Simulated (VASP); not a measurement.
Level of theory: LDA (Ceperley-Alder, Perdew-Zunger), VASP's LDA PAW potentials (set 64) (plane waves; VASP 6.6.1).

VASP input:

**KPOINTS**
```
K-points
0
gamma
6 6 4
0 0 0
```

### INCAR
```
ALGO = Normal
EDIFF = 1E-7
ENCUT = 400
ISIF = 2
ISMEAR = -5
LASPH = T
LCHARG = T
LEFG = T
LMAXMIX = 4
LORBIT = 11
LREAL = F
LWAVE = F
NEDOS = 601
NELM = 100
PREC = Accurate
SYSTEM = Mg3Sb2
```

### POSCAR
```
Mg3Sb2
4.5028940
  0.9999999252   0.0000000000   0.0000000000
 -0.4999999626   0.8660252374   0.0000000000
  0.0000000000   0.0000000000   1.5774897442
Mg Sb
3 2
Direct
  1.0000000000   0.0000000000   0.0000000000
  0.3333330000   0.6666670000   0.3673139335
  0.6666670000   0.3333330000   0.6326860665
  0.3333330000   0.6666670000   0.7758683426
  0.6666670000   0.3333330000   0.2241316574
```

POTCAR, in this order: Mg Sb (LDA.64 set). Program: vasp_std.

Output

File OSZICAR:
```
       N       E                     dE             d eps       ncg     rms          rms(c)
DAV:   1     0.429571542768E+02    0.42957E+02   -0.45496E+03   576   0.815E+02
DAV:   2    -0.142452379219E+02   -0.57202E+02   -0.53243E+02   732   0.132E+02
DAV:   3    -0.177169634348E+02   -0.34717E+01   -0.34203E+01   744   0.355E+01
DAV:   4    -0.177718101482E+02   -0.54847E-01   -0.54799E-01   700   0.508E+00
DAV:   5    -0.177727438792E+02   -0.93373E-03   -0.93336E-03   712   0.772E-01    0.470E+00
DAV:   6    -0.172102496475E+02    0.56249E+00   -0.76628E-01   620   0.404E+00    0.282E+00
DAV:   7    -0.170856671272E+02    0.12458E+00   -0.47145E-01   688   0.323E+00    0.104E+00
DAV:   8    -0.170805198144E+02    0.51473E-02   -0.23062E-02   656   0.944E-01    0.480E-02
DAV:   9    -0.170804726353E+02    0.47179E-04   -0.64873E-04   688   0.190E-01    0.322E-02
DAV:  10    -0.170804776738E+02   -0.50385E-05   -0.50831E-05   700   0.472E-02    0.108E-02
DAV:  11    -0.170804793968E+02   -0.17231E-05   -0.70341E-06   660   0.158E-02    0.364E-03
DAV:  12    -0.170804790789E+02    0.31798E-06   -0.20078E-06   668   0.767E-03    0.116E-03
DAV:  13    -0.170804790921E+02   -0.13197E-07   -0.92028E-08   420   0.214E-03
   1 F= -.17080479E+02 E0= -.17080479E+02  d E =0.000000E+00
```

OUTCAR:
```
------------------------ aborting loop because EDIFF is reached ----------------------------------------
  FORCE on cell =-STRESS in cart. coord.  units (eV):
  Direction    XX          YY          ZZ          XY          YZ          ZX
  --------------------------------------------------------------------------------------
  Total       -0.0256309     -0.0256309     -0.0197408      0.0000000      0.0000000      0.0000000
  in kB       -0.3292325     -0.3292324     -0.2535736      0.0000000      0.0000000      0.0000000
  external PRESSURE =      -0.3040128 kB  Pullay stress =       0.0000000 kB
  volume of cell :      124.73
      direct lattice vectors                 reciprocal lattice vectors
     4.502893663  0.000000000  0.000000000     0.222079417  0.128217626  0.000000000
    -2.251446832  3.899619846  0.000000000     0.000000000  0.256435253  0.000000000
     0.000000000  0.000000000  7.103269104     0.000000000  0.000000000  0.140780250
 POSITION                                       TOTAL-FORCE (eV/Angst)
 -----------------------------------------------------------------------------------
      0.00000      0.00000      0.00000        -0.000000      0.000000      0.000000
     -0.00000      2.59975      2.60913        -0.000000      0.000000      0.009093
      2.25145      1.29987      4.49414         0.000000     -0.000000     -0.009093
     -0.00000      2.59975      5.51120        -0.000000      0.000000      0.002771
      2.25145      1.29987      1.59207         0.000000     -0.000000     -0.002771
 -----------------------------------------------------------------------------------
    total drift:                               -0.000000     -0.000000      0.000000
  FREE ENERGIE OF THE ION-ELECTRON SYSTEM (eV)
  ---------------------------------------------------
  free  energy   TOTEN  =       -17.0804790921 eV

  energy  without entropy=      -17.0804790921  energy(sigma->0) =      -17.08047909

 total charge

# of ion       s       p       d       tot
------------------------------------------
    1        0.159   0.111   0.022   0.292
    2        0.193   0.147   0.025   0.365
    3        0.193   0.147   0.025   0.365
    4        1.129   1.454   0.014   2.597
    5        1.129   1.454   0.014   2.597
--------------------------------------------------
tot          2.803   3.312   0.101   6.216
```
(Selected blocks of OUTCAR.)

The structure comes from a computed database's Mg3Sb2 entry (P-3m1); how it stands against other phases isn't given here. It was relaxed first.
